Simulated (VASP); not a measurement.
Consider the following.

```
ZrN
1.0
    0.00000     2.31267     2.31267
    2.31267     0.00000     2.31267
    2.31267     2.31267     0.00000
Zr N
1 1
Cartesian
  0.00000   0.00000   0.00000
  2.31267   2.31267   2.31267
```

All values below come from rev-vdW-DF2, VASP's PBE PAW potentials (set 64) (plane waves; VASP). Run with 520 eV cut-off, 14×14×14 Γ-centred mesh, first-order Methfessel-Paxton smearing of 0.10 eV, potentials Zr_sv N.

### Question
Give the stress tensor in GPa (positive for a compressed cell).

### Answer

```
-7.17   0.00   0.00
 0.00  -7.17   0.00
 0.00   0.00  -7.17
```
The pressure is its mean diagonal, -7.17 GPa.

The compound is ZrN in the rock salt structure. This cell is one point of a volume scan, at 1.03 of the reference volume. The electron count is odd and the run is not spin-polarised, which forces a metal.
